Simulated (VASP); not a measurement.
Calculation: PBE GGA with spin-orbit coupling, VASP's PBE PAW potentials (set 64) (plane waves; VASP).

Input for VASP

File KPOINTS:
```
Automatic mesh
0
Gamma
3 5 3
0 0 0
```

File POSCAR:
```
GePt
1
    5.8435010000     0.0000000000     0.0000000000
    0.0000000000     3.7867260000     0.0000000000
    0.0000000000     0.0000000000     6.2044560000
Ge Pt
4 4
Direct
  0.8139300000   0.7500000000   0.5880100000
  0.1860700000   0.2500000000   0.4119900000
  0.6860700000   0.2500000000   0.0880100000
  0.3139300000   0.7500000000   0.9119900000
  0.0018500000   0.7500000000   0.1927100000
  0.9981500000   0.2500000000   0.8072900000
  0.4981500000   0.2500000000   0.6927100000
  0.5018500000   0.7500000000   0.3072900000
```

### INCAR
```
# general
SYSTEM       =GePt
PREC         =Accurate
ENCUT        =300   # plane-wave cut-off (eV)
LREAL        =.False.
LASPH        =.True.

# electronic loop
EDIFF        =1E-6   # SCF stop (eV)
NELM         =100   # most electronic steps
ALGO         =Normal   # blocked Davidson
LMAXMIX      =6

# smearing
ISMEAR       =0   # Gaussian
SIGMA        =0.272   # width (eV)

# functional
GGA          =PE   # PBE
GGA_COMPAT   =.False.

# spin
MAGMOM       =24*0.0
LSORBIT      =.True.
LNONCOLLINEAR=.True.

# ions
ISIF         =2   # forces and stress, cell fixed

# output
LWAVE        =.False.
LCHARG       =.False.
LORBIT       =11
```

POTCAR, in this order: Ge_d Pt (PBE.64 set). Program: vasp_ncl.

The resulting files:

OSZICAR:
```
       N       E                     dE             d eps       ncg     rms          rms(c)
DAV:   1     0.128948378945E+04    0.12895E+04   -0.25735E+04  3456   0.308E+03
DAV:   2     0.197027959197E+03   -0.10925E+04   -0.10476E+04  2736   0.874E+02
DAV:   3    -0.280219803274E+02   -0.22505E+03   -0.20878E+03  2888   0.221E+02
DAV:   4    -0.486052988676E+02   -0.20583E+02   -0.19797E+02  3216   0.780E+01
DAV:   5    -0.493011516220E+02   -0.69585E+00   -0.68769E+00  3102   0.137E+01    0.212E+01
DAV:   6    -0.477378699428E+02    0.15633E+01   -0.77800E+00  3434   0.128E+01    0.112E+01
DAV:   7    -0.475546825500E+02    0.18319E+00   -0.75394E-01  3070   0.617E+00    0.626E+00
DAV:   8    -0.475100810796E+02    0.44601E-01   -0.12608E-01  3264   0.185E+00    0.248E+00
DAV:   9    -0.475033635389E+02    0.67175E-02   -0.24791E-02  3158   0.103E+00    0.363E-01
DAV:  10    -0.475030240340E+02    0.33950E-03   -0.30261E-03  3680   0.470E-01    0.144E-01
DAV:  11    -0.475030610417E+02   -0.37008E-04   -0.77264E-04  3374   0.204E-01    0.476E-02
DAV:  12    -0.475030578855E+02    0.31562E-05   -0.76984E-05  2966   0.969E-02    0.189E-02
DAV:  13    -0.475030615416E+02   -0.36561E-05   -0.63328E-06  3038   0.184E-02    0.560E-03
DAV:  14    -0.475030626449E+02   -0.11033E-05   -0.13374E-06  2244   0.575E-03    0.393E-03
DAV:  15    -0.475030622989E+02    0.34598E-06   -0.28997E-07  1560   0.318E-03
   1 F= -.47503062E+02 E0= -.47457093E+02  d E =-.919378E-01  mag=     0.0000    -0.0000    -0.0000
```

**OUTCAR**
```
------------------------ aborting loop because EDIFF is reached ----------------------------------------
  FORCE on cell =-STRESS in cart. coord.  units (eV):
  Direction    XX          YY          ZZ          XY          YZ          ZX
  --------------------------------------------------------------------------------------
  Total       -2.4703228     -3.8518358     -2.6403771     -0.0000000      0.0000000      0.0000000
  in kB      -28.8286018    -44.9508216    -30.8131303     -0.0000000      0.0000000      0.0000000
  external PRESSURE =     -34.8641845 kB  Pullay stress =       0.0000000 kB
  volume of cell :      137.29
      direct lattice vectors                 reciprocal lattice vectors
     5.843501000  0.000000000  0.000000000     0.171130286  0.000000000  0.000000000
     0.000000000  3.786726000  0.000000000     0.000000000  0.264080369  0.000000000
     0.000000000  0.000000000  6.204456000     0.000000000  0.000000000  0.161174485
 POSITION                                       TOTAL-FORCE (eV/Angst)
 -----------------------------------------------------------------------------------
      4.75620      2.84004      3.64828        -0.073312      0.000000      0.017846
      1.08730      0.94668      2.55617         0.073312     -0.000000     -0.017846
      4.00905      0.94668      0.54605         0.073312      0.000000      0.017846
      1.83445      2.84004      5.65840        -0.073312      0.000000     -0.017846
      0.01081      2.84004      1.19566         0.031959      0.000000      0.084071
      5.83269      0.94668      5.00880        -0.031959      0.000000     -0.084071
      2.91094      0.94668      4.29789        -0.031959      0.000000      0.084071
      2.93256      2.84004      1.90657         0.031959      0.000000     -0.084071
 -----------------------------------------------------------------------------------
    total drift:                                0.000000      0.000000      0.000000
  FREE ENERGIE OF THE ION-ELECTRON SYSTEM (eV)
  ---------------------------------------------------
  free  energy   TOTEN  =       -47.5030622989 eV

  energy  without entropy=      -47.4111244591  energy(sigma->0) =      -47.45709338

 total charge

# of ion       s       p       d       tot
------------------------------------------
    1        1.134   1.079  10.080  12.293
    2        1.134   1.079  10.080  12.293
    3        1.134   1.079  10.080  12.293
    4        1.134   1.079  10.080  12.293
    5        0.640   0.575   8.117   9.331
    6        0.640   0.575   8.117   9.331
    7        0.640   0.575   8.117   9.331
    8        0.640   0.575   8.117   9.331
--------------------------------------------------
tot          7.095   6.615  72.788  86.498

 magnetization (x)

# of ion       s       p       d       tot
------------------------------------------
    1        0.000   0.000   0.000   0.000
    2        0.000   0.000  -0.000  -0.000
    3        0.000   0.000   0.000   0.000
    4        0.000   0.000   0.000   0.000
    5        0.000   0.000   0.000   0.000
    6        0.000   0.000   0.000   0.000
    7        0.000   0.000   0.000   0.000
    8        0.000   0.000   0.000   0.000
--------------------------------------------------
tot          0.000   0.000   0.000   0.000

 magnetization (y)

# of ion       s       p       d       tot
------------------------------------------
    1       -0.000  -0.000  -0.000  -0.000
    2       -0.000  -0.000  -0.000  -0.000
    3        0.000   0.000   0.000   0.000
    4        0.000   0.000   0.000   0.000
    5       -0.000  -0.000  -0.000  -0.000
    6       -0.000  -0.000  -0.000  -0.000
    7        0.000   0.000   0.000   0.000
    8        0.000   0.000   0.000   0.000
--------------------------------------------------
tot          0.000   0.000   0.000   0.000

 magnetization (z)

# of ion       s       p       d       tot
------------------------------------------
    1        0.000  -0.000   0.000   0.000
    2        0.000   0.000   0.000   0.000
    3        0.000   0.000   0.000   0.000
    4        0.000   0.000   0.000   0.000
    5        0.000  -0.000   0.000  -0.000
    6        0.000  -0.000   0.000  -0.000
    7        0.000   0.000   0.000   0.000
    8        0.000   0.000   0.000   0.000
--------------------------------------------------
tot          0.000  -0.000   0.000   0.000

 Ion:    1  E_soc:     -0.0185267

 Ion:    2  E_soc:     -0.0185267

 Ion:    3  E_soc:     -0.0185267

 Ion:    4  E_soc:     -0.0185267

 Ion:    5  E_soc:     -0.6446709

 Ion:    6  E_soc:     -0.6446709

 Ion:    7  E_soc:     -0.6446709

 Ion:    8  E_soc:     -0.6446709
```
(Selected blocks of OUTCAR.)

At this cut-off the stress carries a Pulay error, which pulls relaxed volumes low.

The structure comes from a computed database's GePt entry; how it stands against other phases isn't given here. The cell was not relaxed at this level. The k-mesh is coarse (spacing up to 0.36 per Å, 2π included), so the numbers may not be converged in it. The run is one of a series of settings (GGA_COMPAT = .FALSE., LNONCOLLINEAR = .TRUE., LSORBIT = .TRUE., MAGMOM = 0.0 0.0 0.0 0.0 0.0 0.0 0.0 0.0 0.0 0.0 0.0 0.0 0.0 0.0 0.0 0.0 0.0 0.0 0.0 0.0 0.0 0.0 0.0 0.0, program vasp_ncl against the base run), some of them coarse on purpose.
